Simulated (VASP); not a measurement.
# BePd (P-6m2) in VASP: a series of runs

BePd is run at these levels: r2SCAN; tasks: relaxation of cell and atoms, single point.

Program: VASP 6.6.1. These are calculated values, not measurements. Logs are shortened: lines on timing, memory, paths and dates and some standing lists are left out, and cuts for length are marked.

### Step 1. The cell of the first run

The structure is hexagonal, space group P-6m2 (No. 187). Conventional cell: a = 2.927 Å, b = 2.927 Å, c = 2.855 Å, α = 90.00°, β = 90.00°, γ = 120.00°. Within 3.0 Å of Be (site symmetry -6m2) lie 6 Pd at 2.21 Å and 8 Be at 2.85 to 2.93 Å. Within 3.0 Å of Pd (site symmetry -6m2) lie 6 Be at 2.21 Å and 8 Pd at 2.85 to 2.93 Å.

### Step 2. Relaxation of cell and atoms, r2SCAN

Contents of POSCAR:

```
BePd
1.0
    2.9267512787      0.0000000000      0.0000000000
   -1.4633756394      2.5346409579      0.0000000000
    0.0000000000      0.0000000000      2.8546027472
Be Pd
1 1
Direct
    0.0000000000      0.0000000000      0.0000000000
    0.6666666667      0.3333333333      0.5000000000
```

Contents of INCAR.step1:

```
PREC = Accurate
ENCUT = 600
ISMEAR = 0
SIGMA = 0.1
LREAL = F
LASPH = T
NELM = 100
GGA = PE
ALGO = Normal
EDIFF = 1E-4
LWAVE = T
LCHARG = F
```

Contents of INCAR.step2:

```
PREC = Accurate
ENCUT = 600
EDIFF = 1E-6
ISMEAR = 0
SIGMA = 0.1
LREAL = F
LASPH = T
NELM = 100
ALGO = Normal
ISIF = 3
LWAVE = F
LCHARG = F
METAGGA = R2SCAN
LMIXTAU = T
IBRION = 2
NSW = 90
EDIFFG = -0.04
ISTART = 1
```

Contents of KPOINTS:

```
regular mesh
0
Gamma
  6 6 6
```

Potentials or basis: VASP PAW PBE potentials, release 64 (Be, Pd).

Started as:

```sh
$ cat potpaw_PBE.64/Be/POTCAR potpaw_PBE.64/Pd/POTCAR > POTCAR
$ cp INCAR.step1 INCAR
$ mpirun -np 1 vasp_std > vasp.out
$ cp INCAR.step2 INCAR
$ mpirun -np 1 vasp_std > vasp.out
```

OUTCAR:

```text
PREC = Accurate
   ENCUT = 600
   EDIFF = 1E-6
   ISMEAR = 0
   LREAL = F
   LASPH = T
   NELM = 100
   ISIF = 3
   METAGGA = R2SCAN
   IBRION = 2
   NSW = 90
   EDIFFG = -0.04
   ISTART = 1

 ion  position               nearest neighbor table
   1  0.000  0.000  0.000-   2 2.21   2 2.21   2 2.21   2 2.21   2 2.21   2 2.21
   2  0.667  0.333  0.500-   1 2.21   1 2.21   1 2.21   1 2.21   1 2.21   1 2.21

  LATTYP: Found a hexagonal cell.
 ALAT       =     2.9267512787
 C/A-ratio  =     0.9753485949

  Lattice vectors:

 A1 = (   2.9267512787,   0.0000000000,   0.0000000000)
 A2 = (  -1.4633756394,   2.5346409579,   0.0000000000)
 A3 = (   0.0000000000,   0.0000000000,   2.8546027472)

Analysis of symmetry for initial positions (statically):
=====================================================================
 Subroutine PRICEL returns:
 Original cell was already a primitive cell.

 Routine SETGRP: Setting up the symmetry group for a
 hexagonal supercell.

 Subroutine GETGRP returns: Found 12 space group operations
 (whereof 12 operations were pure point group operations)
 out of a pool of 24 trial point group operations.

The static configuration has the point symmetry D_3h.

Analysis of symmetry for dynamics (positions and initial velocities):
=====================================================================
 Subroutine PRICEL returns:
 Original cell was already a primitive cell.

 Routine SETGRP: Setting up the symmetry group for a
 hexagonal supercell.

 Subroutine GETGRP returns: Found 12 space group operations
 (whereof 12 operations were pure point group operations)
 out of a pool of 24 trial point group operations.

The dynamic configuration has the point symmetry D_3h.

 Subroutine INISYM returns: Found 12 space group operations
 (whereof 12 operations are pure point group operations),
 and found     1 'primitive' translations

----------------------------------------------------------------------------------------

                                     Primitive cell

  volume of cell :      21.1762

  direct lattice vectors                    reciprocal lattice vectors
     2.926751279  0.000000000  0.000000000     0.341675771  0.197266598  0.000000000
    -1.463375639  2.534640958  0.000000000     0.000000000  0.394533197  0.000000000
     0.000000000  0.000000000  2.854602747     0.000000000  0.000000000  0.350311440

  length of vectors
     2.926751279  2.926751279  2.854602747     0.394533197  0.394533197  0.350311440

  position of ions in fractional coordinates (direct lattice)
     0.000000000  0.000000000  0.000000000
     0.666666667  0.333333333  0.500000000

  ion indices of the primitive-cell ions
   primitive index   ion index
                 1           1
                 2           2

----------------------------------------------------------------------------------------

 KPOINTS: regular mesh

Automatic generation of k-mesh.
 Grid dimensions read from file:
 generate k-points for:    6    6    6

 Generating k-lattice:

  Cartesian coordinates                     Fractional coordinates (reciprocal lattice)
     0.056945962  0.032877766  0.000000000     0.166666667 -0.000000000  0.000000000
     0.000000000  0.065755533  0.000000000     0.000000000  0.166666667  0.000000000
     0.000000000  0.000000000  0.058385240     0.000000000  0.000000000  0.166666667

  Length of vectors
     0.065755533  0.065755533  0.058385240

  Shift w.r.t. Gamma in fractional coordinates (k-lattice)
     0.000000000  0.000000000  0.000000000

 Subroutine IBZKPT returns following result:
 ===========================================

 Found     28 irreducible k-points:

 Following reciprocal coordinates:
            Coordinates               Weight
  0.000000  0.000000  0.000000      1.000000
  0.166667  0.000000  0.000000      6.000000
  0.333333  0.000000  0.000000      6.000000
  0.500000  0.000000  0.000000      3.000000
  0.166667  0.166667  0.000000      6.000000
  0.333333  0.166667  0.000000     12.000000
[... 16 lines left out ...]
  0.166667  0.000000  0.500000      6.000000
  0.333333  0.000000  0.500000      6.000000
 [... further k-points ...]
   k-points           NKPTS =     28   k-points in BZ     NKDIM =     28   number of bands    NBANDS=     10
   number of dos      NEDOS =    301   number of ions     NIONS =      2
   total plane-waves  NPLWV =  13824
   dimension x,y,z NGX =    24 NGY =   24 NGZ =   24
   dimension x,y,z NGXF=    48 NGYF=   48 NGZF=   48
   ions per type =               1   1
   NGX,Y,Z   is equivalent  to a cutoff of  13.63, 13.63, 13.98 a.u.
   NGXF,Y,Z  is equivalent  to a cutoff of  27.27, 27.27, 27.95 a.u.
 SYSTEM =  unknown system
   PREC   = accura    normal or accurate (medium, high low for compatibility)
   ISTART =      1    job   : 0-new  1-cont  2-samecut
   ICHARG =      0    charge: 1-file 2-atom 10-const
   ISPIN  =      1    spin polarized calculation?
   LNONCOLLINEAR =      F non collinear calculations
   LSORBIT =      F    spin-orbit coupling
   LASPH  =      T    aspherical Exc in radial PAW
   ENCUT  =  600.0 eV  44.10 Ry    6.64 a.u.   5.85  5.85  5.70*2*pi/ulx,y,z
   NELM   =    100;   NELMIN=  2; NELMDL=  0     # of ELM steps
   EDIFF  = 0.1E-05   stopping-criterion for ELM
   LREAL  =      F    real-space projection
   EDIFFG = -.4E-01   stopping-criterion for IOM
   NSW    =     90    number of steps for IOM
   IBRION =      2    ionic relax: 0-MD 1-quasi-New 2-CG
   NFREE  =      1    steps in history (QN), initial steepest desc. (CG)
   ISIF   =      3    stress and relaxation
   ISYM   =      2    0-nonsym 1-usesym 2-fastsym
   POTIM  = 0.5000    time-step for ionic-motion
   TEBEG  =    0.0;   TEEND  =   0.0 temperature during run
   PSTRESS=    0.0 pullay stress
   NELECT =      12.0000    total number of electrons
   NUPDOWN=      -1.0000    fix difference up-down
   EMIN   =  10.00;   EMAX   =-10.00  energy-range for DOS
   EFERMI =   0.00;   METHOD = LEGACY
   ISMEAR =     0;   SIGMA  =   0.10  broadening in eV -4-tet -1-fermi 0-gaus
   EFERMI_NEDOS =   21; number of points for ismear=-14 and -15
   IALGO  =     38    algorithm
   IMIX   =      4    mixing-type and parameters
     AMIX     =   0.40;   BMIX     =  1.00
     AMIX_MAG =   1.60;   BMIX_MAG =  1.00
  volume/ion in A,a.u.               =      10.59        71.45
  Fermi-wavevector in a.u.,A,eV,Ry     =   1.354730  2.560068 24.970665  1.835292
  Thomas-Fermi vector in A             =   2.481877
   LORBIT       =      0    0 simple, 1 ext, 2 COOP (PROOUT), +10 PAW based schemes
   METAGGA = R2SCAN    functional components
   LHFCALC =     F    Hartree Fock is set to
   AEXX    =    0.0000 exact exchange contribution
   IVDW    =     0    specifies the selected vdW correction
   LEPSILON=     F    determine dielectric tensor
   LRPA    =     F    only Hartree local field effects (RPA)
 conjugate gradient relaxation of ions
 non-spin polarized calculation
 Gauss-broadening in eV      SIGMA  =   0.10
  energy-cutoff  :      600.00
  volume of cell :       21.18
 maximum number of plane-waves:       720
 NGX is ok and might be reduce to    24
   NGX = 11   NGY = 11   NGZ = 11

--------------------------------------- Ionic step        1  -------------------------------------------

 number of electron      12.0000003 magnetization

 Free energy of the ion-electron system (eV)
  ---------------------------------------------------
  ext. energy  EPLUGINS =         0.00000000
  ---------------------------------------------------
  free energy    TOTEN  =       -27.71757247 eV

  energy without entropy =      -27.71418885  energy(sigma->0) =      -27.71588066

 E-fermi :  10.0769     XC(G=0): -13.6177

 val. band max:        9.8671474805   @ k =   0.1667   0.0000   0.5000
 cond. band min:      10.0861610630   @ k =   0.3333   0.0000   0.5000
 fundamental gap:      0.2190135824
 Fermi energy:        10.0769016266

 k-point     1 :       0.0000    0.0000    0.0000
  band No.  band energies     occupation
      1       0.0696      2.00000
      2       4.0837      2.00000
      3       5.5065      2.00000
      4       5.5065      2.00000
      5       7.5056      2.00000
      6       7.5056      2.00000
      7      15.4209      0.00000
      8      20.2688      0.00000
      9      20.2688      0.00000
     10      23.2123      0.00000
[... 287 lines left out ...]
 k-point    24 :       0.3333    0.0000    0.5000
  band No.  band energies     occupation
      1       3.1815      2.00000
      2       3.9775      2.00000
      3       5.4182      2.00000
      4       6.8908      2.00000
      5       7.5735      2.00000
      6       8.7454      2.00000
      7      10.0862      0.89582
      8      18.4863      0.00000
      9      20.0934      0.00000
     10      21.0771      0.00000

 [... further k-points ...]

------------------------ aborting loop because EDIFF is reached ----------------------------------------

  FORCE on cell =-STRESS in cart. coord.  units (eV):
  Direction    XX          YY          ZZ          XY          YZ          ZX
  --------------------------------------------------------------------------------------
  -------------------------------------------------------------------------------------
  Total        2.7715952      2.7715952      5.0423325     -0.0000000      0.0000000     -0.0000000
  in kB      209.6971102    209.6971102    381.4996300     -0.0000000      0.0000000     -0.0000000
  external PRESSURE =     266.9646168 kB  Pullay stress =       0.0000000 kB
[... 237 lines left out ...]
  energy  without entropy=      -28.0111251572  energy(sigma->0) =      -28.01456750

--------------------------------------- Ionic step        8  -------------------------------------------

 number of electron      12.0000001 magnetization

 Free energy of the ion-electron system (eV)
  ---------------------------------------------------
  ext. energy  EPLUGINS =         0.00000000
  ---------------------------------------------------
  free energy    TOTEN  =       -28.01990331 eV

  energy without entropy =      -28.01394208  energy(sigma->0) =      -28.01692269

 E-fermi :   8.4875     XC(G=0): -13.0024

 val. band max:        8.4649347837   @ k =   0.3333   0.1667   0.3333
 cond. band min:       8.7542067403   @ k =   0.1667   0.0000   0.3333
 fundamental gap:      0.2892719566
 Fermi energy:         8.4874584531

 k-point     1 :       0.0000    0.0000    0.0000
  band No.  band energies     occupation
      1      -0.7505      2.00000
      2       3.3287      2.00000
      3       4.8404      2.00000
      4       4.8404      2.00000
      5       6.2345      2.00000
      6       6.2345      2.00000
      7      11.3172      0.00000
      8      19.2042      0.00000
      9      19.2042      0.00000
     10      20.4937      0.00000
[... 287 lines left out ...]
 k-point    24 :       0.3333    0.0000    0.5000
  band No.  band energies     occupation
      1       2.3579      2.00000
      2       3.1342      2.00000
      3       5.0236      2.00000
      4       5.7485      2.00000
      5       6.6222      2.00000
      6       7.0261      2.00000
      7       7.4587      2.00000
      8      15.8488      0.00000
      9      18.1503      0.00000
     10      18.9466      0.00000

 [... further k-points ...]

------------------------ aborting loop because EDIFF is reached ----------------------------------------

  FORCE on cell =-STRESS in cart. coord.  units (eV):
  Direction    XX          YY          ZZ          XY          YZ          ZX
  --------------------------------------------------------------------------------------
  -------------------------------------------------------------------------------------
  Total        0.0431122      0.0431122      0.0005667     -0.0000000      0.0000000      0.0000000
  in kB        2.9191644      2.9191644      0.0383727     -0.0000000      0.0000000      0.0000000
  external PRESSURE =       1.9589005 kB  Pullay stress =       0.0000000 kB
[... 17 lines left out ...]
  FREE ENERGIE OF THE ION-ELECTRON SYSTEM (eV)
  ---------------------------------------------------
  free  energy   TOTEN  =       -28.0199033075 eV

  energy  without entropy=      -28.0139420795  energy(sigma->0) =      -28.01692269

 reached required accuracy - stopping structural energy minimisation
```

Run time: 89 s. Hardware: 1 thread of Intel Xeon 6975P-C (Granite Rapids), shared host; peak memory 0.16 GiB.

What came out:

```yaml
Free_energy: -28.0199 eV
Relaxed_volume: 11.83 Å³/atom
Relaxed_cell: a = 2.899 Å, b = 2.899 Å, c = 3.250 Å, α = 90.00°, β = 90.00°, γ = 120.00°
Space_group_after_relaxing_to_0.1_Å: P-6m2 (No. 187)
Energy_gained_by_relaxing: 151.2 meV/atom
Ionic_steps: 8
Pressure_after_relaxing: 0.2 GPa
Band_gap_on_the_k_mesh: zero (bands 6 and 7 overlap by 3.22 eV)
```

Step by step:
```csv
step,energy change (eV),largest force (eV/Å),pressure (GPa),volume (Å³)
1,0.0000,0.0000,26.70,21.18
2,-0.1080,0.0000,-14.30,27.03
3,-0.2431,0.0000,-1.21,24.24
4,-0.2673,0.0000,-1.28,24.11
5,-0.2995,0.0000,-0.47,23.79
6,-0.2922,0.0000,4.84,23.01
7,-0.3004,0.0000,0.72,23.57
8,-0.3023,0.0000,0.20,23.66
```

Final structure:
```
Be Pd
1.0
     2.89949    0.00000    0.00000
    -1.44974    2.51103    0.00000
     0.00000    0.00000    3.24997
Be Pd
1 1
Cartesian
  0.0000 0.0000 0.0000
  1.4497 0.8370 1.6250
```

Levels at points of the mesh, in eV from the Fermi level:
| k point | band 3 | band 4 | band 5 | band 6 | band 7 | band 8 | band 9 | band 10 |
| --- | --- | --- | --- | --- | --- | --- | --- | --- |
| (0.00, 0.00, 0.00) | -3.65 | -3.65 | -2.25 | -2.25 | 2.83 | 10.72 | 10.72 | 12.01 |
| (0.50, 0.00, 0.00) | -4.55 | -2.73 | -2.64 | -1.28 | 1.65 | 5.90 | 8.75 | 11.78 |
| (0.00, 0.00, 0.50) | -3.41 | -3.41 | -2.86 | -2.86 | -1.78 | 10.65 | 10.65 | 14.61 |
| (0.50, 0.00, 0.50) | -3.65 | -1.85 | -1.23 | -0.97 | 0.44 | 6.16 | 6.36 | 10.39 |

Caveat: the k points lie up to 0.42 Å⁻¹ apart in the final cell, too coarse for converged energies and pressures of a metal; the PAW data sets were made with another functional, which shifts forces and pressure a little.

### Step 3. Single point, r2SCAN

This run uses another cell than the first one, of 11.77 Å³/atom.

Contents of POSCAR:

```
BePd
1.0
    2.8384322226      0.0000000000      0.0000000000
   -1.4192161113      2.4581544117      0.0000000000
    0.0000000000      0.0000000000      3.3749693238
Be Pd
1 1
Direct
    0.0000000000      0.0000000000      0.0000000000
    0.6666666667      0.3333333333      0.5000000000
```

Contents of INCAR.step1:

```
SYSTEM = BePd
PREC     = Accurate       ! precision mode
ENCUT    = 520            ! plane-wave cutoff, eV
ISMEAR   = 0              ! smearing method
SIGMA    = 0.1            ! smearing width, eV
LREAL    = .FALSE.        ! projectors in reciprocal space
LASPH    = .TRUE.         ! aspherical terms in the spheres
NELM     = 80             ! most SCF steps
NBANDS   = 13             ! bands
GGA      = PE             ! functional
ALGO     = Normal         ! electronic algorithm
EDIFF    = 1E-4           ! SCF threshold, eV
LWAVE    = .TRUE.         ! write WAVECAR
LCHARG   = .FALSE.        ! write CHGCAR
```

Contents of INCAR.step2:

```
SYSTEM = BePd
PREC     = Accurate       ! precision mode
ENCUT    = 520            ! plane-wave cutoff, eV
EDIFF    = 1E-7           ! SCF threshold, eV
ISMEAR   = 0              ! smearing method
SIGMA    = 0.1            ! smearing width, eV
LREAL    = .FALSE.        ! projectors in reciprocal space
LASPH    = .TRUE.         ! aspherical terms in the spheres
NELM     = 80             ! most SCF steps
ALGO     = Normal         ! electronic algorithm
ISIF     = 2              ! what is computed and relaxed
LWAVE    = .FALSE.        ! write WAVECAR
LCHARG   = .TRUE.         ! write CHGCAR
METAGGA  = R2SCAN         ! meta-GGA
LMIXTAU  = .TRUE.       
LELF     = .TRUE.         ! ELF
LVHAR    = .TRUE.       
NBANDS   = 13             ! bands
ISTART   = 1
```

Contents of KPOINTS:

```
Automatic mesh
0
G
  24 24 18
  0 0 0
```

Potentials or basis: VASP PAW PBE potentials, release 64 (Be, Pd).

Started as:

```sh
$ cat potpaw_PBE.64/Be/POTCAR potpaw_PBE.64/Pd/POTCAR > POTCAR
$ cp INCAR.step1 INCAR
$ mpirun -np 1 vasp_std > vasp.out
$ cp INCAR.step2 INCAR
$ mpirun -np 1 vasp_std > vasp.out
```

Run time: 3.5 min. Hardware: 1 thread of Intel Xeon 6975P-C (Granite Rapids), shared host; peak memory 0.31 GiB.

It converged, with:

```
Free energy            : -28.0337 eV
Pressure               : 0.6 GPa
Band gap on the k mesh : zero (bands 6 and 7 overlap by 3.97 eV)
```

Stress tensor (GPa, compression positive):
```
0.58 0.00 0.00
0.00 0.58 0.00
0.00 0.00 0.69
```

Levels at points of the mesh, in eV from the Fermi level:
```csv
k point,band 4,band 5,band 6,band 7,band 8,band 9
"(0.00, 0.00, 0.00)",-3.68,-2.26,-2.26,1.83,10.90,11.19
"(0.50, 0.00, 0.00)",-2.71,-2.65,-1.15,1.87,6.37,8.19
"(0.00, 0.00, 0.50)",-3.51,-2.71,-2.71,-2.42,11.08,11.08
"(0.50, 0.00, 0.50)",-2.11,-1.22,-1.12,0.35,5.97,6.22
```

Caveat: the PAW data sets were made with another functional, which shifts forces and pressure a little.

The gap in the log of VASP goes by the Fermi energy; the results here count the filled bands.